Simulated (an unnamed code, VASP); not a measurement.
# Ta (Ta wire along [111], 4 atoms a period): VASP beside the unnamed code

Aim: how closely do two programs agree when they are given the same cell, functional and k mesh? Of the first pair: The structure shown is the start of the unnamed-code relaxation below; VASP solves that cell, so the two are compared at the walk's first step.

Program: the unnamed code. Level of theory: plane waves, with VASP 6.6.1 beside it; PBE. Results are calculated unless marked as measured.

## 1. Starting point

The cell holds 35 atoms: 35 Ta. Cell: a = 11.495 Å, b = 9.511 Å, c = 28.435 Å, α = 90.0°, β = 90.0°, γ = 90.0°. Vacuum lies along a and b. The structure's axis is c.

## 2. The unnamed code: relaxation, PBE

The unnamed code runs on its default PAW (the set named soft_2) files.

The two programs are compared at the cell with which this relaxation starts, whose forces are those of its first step.

input.yaml reads:

```yaml
crystal:
  lattice:
    - [11.495, 0.0, 0.0]
    - [0.0, 9.511, 0.0]
    - [0.0, 0.0, 28.4347458894]
  atoms:
    - { symbol: Ta, position: [0.369471078, 0.499987838, 0.0] }
    - { symbol: Ta, position: [0.500008222, 0.342111337, 0.055553084] }
    - { symbol: Ta, position: [0.500008222, 0.657864339, 0.055558027] }
    - { symbol: Ta, position: [0.630545366, 0.499987838, 0.0] }
    - { symbol: Ta, position: [0.369471078, 0.499987838, 0.111111111] }
    - { symbol: Ta, position: [0.500008222, 0.342111337, 0.166664195] }
    - { symbol: Ta, position: [0.500008222, 0.657864339, 0.166669138] }
    - { symbol: Ta, position: [0.630545366, 0.499987838, 0.111111111] }
    - { symbol: Ta, position: [0.369471078, 0.499987838, 0.222222222] }
    - { symbol: Ta, position: [0.500008222, 0.342111337, 0.277775306] }
    - { symbol: Ta, position: [0.500008222, 0.657864339, 0.277780249] }
    - { symbol: Ta, position: [0.630545366, 0.499987838, 0.222222222] }
    - { symbol: Ta, position: [0.369471078, 0.499987838, 0.333333333] }
    - { symbol: Ta, position: [0.500008222, 0.342111337, 0.388886417] }
    - { symbol: Ta, position: [0.500008222, 0.657864339, 0.388891361] }
    - { symbol: Ta, position: [0.630545366, 0.499987838, 0.333333333] }
    - { symbol: Ta, position: [0.372080908, 0.505244909, 0.444444444], spin: 0.6 }
    - { symbol: Ta, position: [0.500008222, 0.657864339, 0.500002472] }
    - { symbol: Ta, position: [0.630545366, 0.499987838, 0.444444444] }
    - { symbol: Ta, position: [0.369471078, 0.499987838, 0.555555556] }
    - { symbol: Ta, position: [0.500008222, 0.342111337, 0.611108639] }
    - { symbol: Ta, position: [0.500008222, 0.657864339, 0.611113583] }
    - { symbol: Ta, position: [0.630545366, 0.499987838, 0.555555556] }
    - { symbol: Ta, position: [0.369471078, 0.499987838, 0.666666667] }
    - { symbol: Ta, position: [0.500008222, 0.342111337, 0.722219751] }
    - { symbol: Ta, position: [0.500008222, 0.657864339, 0.722224694] }
    - { symbol: Ta, position: [0.630545366, 0.499987838, 0.666666667] }
    - { symbol: Ta, position: [0.369471078, 0.499987838, 0.777777778] }
    - { symbol: Ta, position: [0.500008222, 0.342111337, 0.833330862] }
    - { symbol: Ta, position: [0.500008222, 0.657864339, 0.833335805] }
    - { symbol: Ta, position: [0.630545366, 0.499987838, 0.777777778] }
    - { symbol: Ta, position: [0.369471078, 0.499987838, 0.888888889] }
    - { symbol: Ta, position: [0.500008222, 0.342111337, 0.944441973] }
    - { symbol: Ta, position: [0.500008222, 0.657864339, 0.944446916] }
    - { symbol: Ta, position: [0.630545366, 0.499987838, 0.888888889] }
magnetization:
  spin_polarized: true
kpoints:
  mp_grid: { grid: [1, 1, 1] }
scf:
  occupations: { method: fermi_dirac, width: 0.1 }
hamiltonian:
  xc: pbe
relax:
  constraints:
    - { sites: [0, 1, 2, 3, 4, 5, 6, 7, 8, 9, 10, 11, 23, 24, 25, 26, 27, 28, 29, 30, 31, 32, 33, 34] }
  f_tol: 0.06
  max_steps: 35
basis:
  ecutwfc: "350 eV"
```

Launch:

```bash
> dft run input.yaml --threads 4 --pin off --max-ram 16384MiB --backend cpu --events-out ev --progress --plain --runs-dir out
```

Numbers of over 12 decimals in the logs are rounded to 6 here.

The program printed:

```text
Warning: basis.ecutwfc = 350 eV is below the records' recommended 420 eV, and the density's cutoff is lower with it unless basis.ecutrho_ratio is high enough to keep the records' density cutoff: compare with a run at a higher cutoff
Engine: dft, aarch64-unknown-linux-gnu
Pseudopotentials: kind: paw
Pseudopotential: Ta, paw, valence charge 13, recommended cutoff 420 eV (normal), Ta.paw
Functional definition: PBE
  parameter kappa = 0.804
  parameter beta = 0.066725
  exchange = pbe_x(kappa = kappa, mu = beta*pi^2/3)
  correlation = pbe_c(beta = beta)
Crystal: 35 atoms, lattice volume = 3108.741 Å³
Basis set: ecut = 350 eV, 46253 PW (Γ), exchange–correlation on 144×120×360 points (8 copies of the dense FFT grid, shifted against one another)
Bands: 274, of which v1, the nominal top of the filled ones, is band 228 counted from 1 (227 counted from 0)
Symmetry: 1 space group operations
Space group: P1 (ITA 1), of the structure as read, at distance tolerance 1.5e-4 Å
Magnetic group: BNS 1.1 (UNI 1), of the structure as read, at distance tolerance 1.5e-4 Å
k-points: 1
Non-local potential: Ta, projectors of the file, l = 0: 3, l = 1: 2, l = 2: 2, l = 3: 1
PAW form: soft (Blöchl's): semilocal exchange-correlation on the pseudo side does not see the compensation charge
PAW one-centre angular grid: Ta, 590 points (default); XC on 64 Gauss nodes
Initial density: superposition of atomic densities (neutral atoms: chi_scale 0, normalization atom)
Starting moments: Σ|m| = 0.6 μB on 1 of 35 sites
Initial wavefunctions: pseudopotential atomic-orbital guess
Functional: x = pbe(κ = 0.804, μ = 0.219515), c = pbe(β = 0.066725)
SCF iter   1: F=—  HF=-347618.499478 eV  |F-HF|=—  |Δ(HF+E_count)|=         —  Δρ=2.08e-2 (↑2.08e-2 ↓2.08e-2)  dr2=2.59e2  dr2_m=1.98e-2  M=0.139 μB ∫|m|=0.423 μB  β_m=0.30  ethr=3.10e-3  ⟨swp⟩=15.0  Hψ=3263  notcnv=0
Mixer restart at iter 1: flushing history
preconditioner: auto → LDOS  [metal: Δε(μ)=0.214 eV  Ē_g=4.292 eV  σ=0.100 eV  W_gap=0.44  n_scr=406 (ndim 8)  ℏωp=8.8 eV  f_vac=0.586  D(μ)=17.21/eV (n_scr^D=56)]
spin=Collinear: LDOS preconditioning applied to the charge; magnetization (m = ρ↑ − ρ↓) channel mixes plain (no charge-response kernel on spin).
SCF iter   2: F=—  HF=-347563.606882 eV  |F-HF|=—  |Δ(HF+E_count)|=    5.49e1  Δρ=1.01e-2 (↑1.01e-2 ↓1.00e-2)  dr2=3.29e1  dr2_m=9.74e-3  M=0.188 μB ∫|m|=0.455 μB  β_m=0.37  ethr=3.10e-3  ⟨swp⟩=11.0  Hψ=2301  notcnv=0  defer=1
SCF iter   3: F=—  HF=-347557.968718 eV  |F-HF|=—  |Δ(HF+E_count)|=    5.64e0  Δρ=4.05e-3 (↑4.05e-3 ↓3.97e-3)  dr2=5.16e0  dr2_m=3.93e-3  M=0.181 μB ∫|m|=0.422 μB  β_m=0.49  ethr=3.10e-3  ⟨swp⟩=5.0  Hψ=1146  notcnv=0
SCF iter   4: F=—  HF=-347557.936853 eV  |F-HF|=—  |Δ(HF+E_count)|=   3.19e-2  Δρ=1.56e-3 (↑1.56e-3 ↓1.53e-3)  dr2=5.76e-1  dr2_m=1.62e-3  M=0.147 μB ∫|m|=0.357 μB  β_m=0.59  ethr=1.13e-3  ⟨swp⟩=5.5  Hψ=698  notcnv=0
SCF iter   5: F=—  HF=-347558.040750 eV  |F-HF|=—  |Δ(HF+E_count)|=   1.04e-1  Δρ=4.82e-4 (↑4.82e-4 ↓4.68e-4)  dr2=3.34e-2  dr2_m=5.75e-4  M=0.118 μB ∫|m|=0.288 μB  β_m=0.75  ethr=1.26e-4  ⟨swp⟩=2.0  Hψ=894  notcnv=0
SCF iter   6: F=—  HF=-347558.066227 eV  |F-HF|=—  |Δ(HF+E_count)|=         —  Δρ=2.10e-4 (↑2.10e-4 ↓2.03e-4)  dr2=1.19e-2  dr2_m=4.22e-4  M=0.079 μB ∫|m|=0.189 μB  β_m=0.75  ethr=7.34e-6  ⟨swp⟩=4.0  Hψ=990  notcnv=0
SCF iter   7: F=—  HF=-347558.066859 eV  |F-HF|=—  |Δ(HF+E_count)|=   6.32e-4  Δρ=9.85e-5 (↑9.43e-5 ↓9.85e-5)  dr2=2.00e-3  dr2_m=1.15e-4  M=0.065 μB ∫|m|=0.142 μB  β_m=0.70  ethr=2.61e-6  ⟨swp⟩=3.0  Hψ=858  notcnv=0
SCF iter   8: F=—  HF=-347558.066792 eV  |F-HF|=—  |Δ(HF+E_count)|=   6.70e-5  Δρ=6.09e-5 (↑5.34e-5 ↓6.09e-5)  dr2=3.10e-4  dr2_m=6.87e-5  M=0.058 μB ∫|m|=0.122 μB  β_m=0.78  ethr=4.39e-7  ⟨swp⟩=2.0  Hψ=940  notcnv=0
SCF iter   9: F=—  HF=-347558.066973 eV  |F-HF|=—  |Δ(HF+E_count)|=   1.81e-4  Δρ=4.00e-5 (↑4.00e-5 ↓2.86e-5)  dr2=1.96e-4  dr2_m=2.37e-5  M=0.047 μB ∫|m|=0.091 μB  β_m=0.72  ethr=6.81e-8  ⟨swp⟩=4.0  Hψ=980  notcnv=0
SCF iter  10: F=-347558.067032 eV  HF=-347558.067020 eV  |F-HF|=1.15e-5  |Δ(HF+E_count)|=   4.74e-5  Δρ=1.58e-5 (↑1.58e-5 ↓1.50e-5)  dr2=5.33e-6  dr2_m=6.34e-6  M=0.039 μB ∫|m|=0.070 μB  ethr=1.98e-8  ⟨swp⟩=3.5  Hψ=1908  notcnv=0
[...]
SCF iter   6: F=—  HF=-347558.345674 eV  |F-HF|=—  |Δ(HF+E_count)|=   7.70e-5  Δρ=1.14e-5 (↑1.14e-5 ↓1.12e-5)  dr2=4.71e-5  dr2_m=9.34e-8  M=0.001 μB ∫|m|=0.002 μB  β_m=0.69  ethr=5.33e-8  ⟨swp⟩=3.5  Hψ=834  notcnv=0
SCF iter   7: F=—  HF=-347558.345683 eV  |F-HF|=—  |Δ(HF+E_count)|=   8.47e-6  Δρ=3.56e-6 (↑3.49e-6 ↓3.56e-6)  dr2=5.41e-6  dr2_m=2.17e-8  M=0.000 μB ∫|m|=0.001 μB  β_m=0.71  ethr=1.04e-8  ⟨swp⟩=2.5  Hψ=773  notcnv=0
SCF iter   8: F=—  HF=-347558.345684 eV  |F-HF|=—  |Δ(HF+E_count)|=   1.02e-6  Δρ=1.55e-6 (↑1.44e-6 ↓1.55e-6)  dr2=1.31e-6  dr2_m=3.40e-9  M=0.000 μB ∫|m|=0.001 μB  β_m=0.70  ethr=1.19e-9  ⟨swp⟩=3.5  Hψ=779  notcnv=0
SCF iter   9: F=—  HF=-347558.345684 eV  |F-HF|=—  |Δ(HF+E_count)|=   5.84e-8  Δρ=6.41e-7 (↑6.35e-7 ↓6.41e-7)  dr2=1.55e-7  dr2_m=1.22e-9  M=0.000 μB ∫|m|=0.001 μB  β_m=0.68  ethr=2.88e-10  ⟨swp⟩=3.0  Hψ=778  notcnv=0
SCF iter  10: F=-347558.345684 eV  HF=-347558.345684 eV  |F-HF|=1.14e-8  |Δ(HF+E_count)|=   2.66e-8  Δρ=2.52e-7 (↑2.25e-7 ↓2.52e-7)  dr2=1.98e-8  dr2_m=5.42e-10  M=0.000 μB ∫|m|=0.000 μB  ethr=2.20e-11  ⟨swp⟩=2.0  Hψ=1981  notcnv=0
the starting moments were not kept: the SCF closed with an absolute magnetisation of 4.8e-4 μB, where they sum to 0.6 μB in size (1 site). That is at most 0.1 of that sum. Measured as dr2_m measures the in/out step, that magnetisation stands 3.3e-9 eV from none, at or under the dr2_threshold of 1.0e-7 eV: it is no larger than a step whose dr2_m would equal this threshold.
SCF 5 converged in 10 iterations: F = -347558.345684 eV  dr2 = 1.98e-8
relax step   5: F+E_penalty+E_count = -347558.34568405 eV  Δ(F+E_penalty+E_count) = -2.340e-2 eV  max|allowed force component| = 5.208e-2 eV/Å  Δτ_max = 0.0992 Å  (10 SCF iters, accepted)
SCF converged after 10 iterations
Magnetization: 0.0002 μB (227.5001 up, 227.4999 down)
Absolute magnetization: 0.0005 μB (∫|ρ↑−ρ↓|, with the PAW one-centre terms)
Spin contamination: 0.0000 ħ² per cell (⟨S²⟩ above its minimum at these occupations)
Per-site moments (μB) at R_I (Å): [(1.8814329815133403e-6, 1.091491), (-1.0785681960794135e-6, 1.091491), (-9.649949272001515e-7, 1.091491), (2.760347264591413e-6, 1.091491), (1.48932342796231e-6, 1.091491), (-1.7498053521902888e-6, 1.091491), (-1.315504290521122e-6, 1.091491), (3.835725525716314e-6, 1.091491), (2.6161499994942607e-6, 1.091491), (2.931078736822228e-6, 1.091491), (-1.8558466073314748e-6, 1.091526), (4 [...]
Free energy (F): -347558.345684 eV
Harris-Foulkes:  -347558.345684 eV  (|F-HF|=1.14e-8)
Internal energy: -347557.117224 eV  (E = F + TS)
E sigma→0 (E₀):  -347557.731454 eV
Entropy (-TS):   -1.228460 eV (-35.099 meV/atom)
Fermi energy:    1.246379 eV
--- Per-component energies (eV) ---
  E_band       = -11730.421520
  E_kinetic    = 12745.012372
  E_local      = -133801.328498  (includes V_loc(G=0)·N_el)
  E_nonlocal   = 579.855002
  E_hartree    = 59870.273426
  E_xc         = -7576.401774
  E_vxc        = -7047.529240  (∫ρ·V_xc dr)
  E_paw        = -293883.815607  (= ΣΔE_a)
  E_vpaw       = -3946.988181  (= ΣTr[D̂ρ^β])
  E_aug_tail   = 0.011651  (compensation charges beyond the density's cutoff)
  E_ewald      = 14509.276203
  E_smearing   = -1.228460  (= −TS)
  E_closure    = -0.000000  (closes the sum)
  Σ components = -347558.345684   (vs F -347558.345684, Δ=0.00e0)
--- Forces (eV/Å), atoms counted from 1 ---
  atom   1  Ta    -0.05650071    -0.00664831    -0.00078512
  atom   2  Ta    -0.00026731    -0.02875736    -0.01794754
  atom   3  Ta    -0.00014647     0.04793639     0.00343066
  atom   4  Ta     0.05654754    -0.00700273    -0.00066061
  atom   5  Ta    -0.02101664    -0.01531166     0.00059199
  atom   6  Ta     0.00021401    -0.14953976     0.06203144
  atom   7  Ta     0.00006870     0.05769266     0.06352914
  atom   8  Ta     0.02155062    -0.01592122     0.00052180
  atom   9  Ta    -0.03267799     0.02515645     0.04400310
  atom  10  Ta    -0.00622937     0.13153519     0.07206156
  atom  11  Ta     0.00687613    -0.12111089     0.15757752
  atom  12  Ta     0.03249449     0.02530691     0.04427269
  atom  13  Ta     0.02793480     0.01352722     0.02764628
  atom  14  Ta     0.00030919    -0.04048015    -0.00996281
  atom  15  Ta     0.00124701     0.04313279    -0.02426184
  atom  16  Ta    -0.02831813     0.01450345     0.02635234
  atom  17  Ta    -0.02038003    -0.01045170    -0.01681856
  atom  18  Ta    -0.00071868     0.04333508     0.00812268
  atom  19  Ta     0.01428662     0.00300566    -0.01455327
  atom  20  Ta     0.00493088     0.00564597     0.02659911
  atom  21  Ta     0.00080636    -0.05207638    -0.00371978
  atom  22  Ta    -0.00077564     0.04395623     0.00524871
  atom  23  Ta    -0.00359313     0.00538980     0.03003053
  atom  24  Ta     0.00525975     0.00119746    -0.24578951
[...]
atom  28  Ta    -0.06355140     0.02442159     0.01525324
  atom  29  Ta    -0.00014271    -0.13268357    -0.04097208
  atom  30  Ta    -0.00020725     0.04345370    -0.04860191
  atom  31  Ta     0.06360152     0.02419263     0.01415020
  atom  32  Ta    -0.02319786    -0.01429764    -0.00220889
  atom  33  Ta     0.00014720    -0.03274485     0.02465661
  atom  34  Ta     0.00017019     0.04683677    -0.00310310
  atom  35  Ta     0.02257000    -0.01428961    -0.00221916
  max |Σ_I F_I| component: 1.08e-4 eV/Å
--- Relaxed structure (5 steps of the walk, 4 accepted, 0 SCFs on fresh bases) ---
  F+E_penalty+E_count = -347558.34568405 eV   max|allowed force component| = 5.208e-2 eV/Å
  atoms:
    - { symbol: Ta, position: [0.369471078, 0.499988, 0.0] }
    - { symbol: Ta, position: [0.500008222, 0.342111, 0.055553084] }
    - { symbol: Ta, position: [0.500008222, 0.657864, 0.055558027] }
    - { symbol: Ta, position: [0.630545366, 0.499988, 0.0] }
    - { symbol: Ta, position: [0.369471078, 0.499988, 0.111111111] }
    - { symbol: Ta, position: [0.500008222, 0.342111, 0.166664195] }
    - { symbol: Ta, position: [0.500008222, 0.657864, 0.166669138] }
    - { symbol: Ta, position: [0.630545366, 0.499988, 0.111111111] }
    - { symbol: Ta, position: [0.369471078, 0.499988, 0.222222222] }
    - { symbol: Ta, position: [0.500008222, 0.342111, 0.277775306] }
    - { symbol: Ta, position: [0.500008222, 0.657864, 0.277780249] }
    - { symbol: Ta, position: [0.630545366, 0.499988, 0.222222222] }
    - { symbol: Ta, position: [0.369937, 0.499831, 0.334484] }
    - { symbol: Ta, position: [0.499743, 0.350007, 0.392002] }
    - { symbol: Ta, position: [0.500300, 0.665343, 0.388006] }
    - { symbol: Ta, position: [0.630085, 0.499446, 0.334493] }
    - { symbol: Ta, position: [0.377548, 0.513321, 0.447356] }
    - { symbol: Ta, position: [0.500356, 0.680771, 0.500700] }
    - { symbol: Ta, position: [0.622448, 0.512389, 0.447410] }
    - { symbol: Ta, position: [0.377739, 0.510344, 0.553310] }
    - { symbol: Ta, position: [0.500030, 0.349358, 0.609280] }
    - { symbol: Ta, position: [0.500035, 0.664402, 0.612519] }
    - { symbol: Ta, position: [0.622620, 0.510331, 0.553409] }
    - { symbol: Ta, position: [0.369471078, 0.499988, 0.666667] }
[...]
- { symbol: Ta, position: [0.369471078, 0.499988, 0.777777778] }
    - { symbol: Ta, position: [0.500008222, 0.342111, 0.833330862] }
    - { symbol: Ta, position: [0.500008222, 0.657864, 0.833336] }
    - { symbol: Ta, position: [0.630545366, 0.499988, 0.777777778] }
    - { symbol: Ta, position: [0.369471078, 0.499988, 0.888888889] }
    - { symbol: Ta, position: [0.500008222, 0.342111, 0.944442] }
    - { symbol: Ta, position: [0.500008222, 0.657864, 0.944447] }
    - { symbol: Ta, position: [0.630545366, 0.499988, 0.888888889] }
```

Run time: 3 min. Hardware: 4 threads of Arm Neoverse V1, shared host; peak memory 3.5 GiB.

In the SCF lines HF is the Harris–Foulkes energy and dr2 the Hartree energy of the density residual, in eV; the loop may stop once dr2 is under the threshold and the program's other checks hold. Hψ counts applications of the Hamiltonian.

[end of part 1 of 2]

[Lines on the potential files, build, host, timing and source positions are cut from VASP's logs without a mark.]

[Logs are printed without paths, hosts, clocks, repeated set-up lines and the standing remarks that a program may print on its own settings, such as how far it seeks lower states.]

[Hosts, paths, dates, database ids (printed as entryN), source tags and the programs' standing remarks are cut or masked in the printed files.]

[VASP runs that did not converge can be left out without a line of their own.]
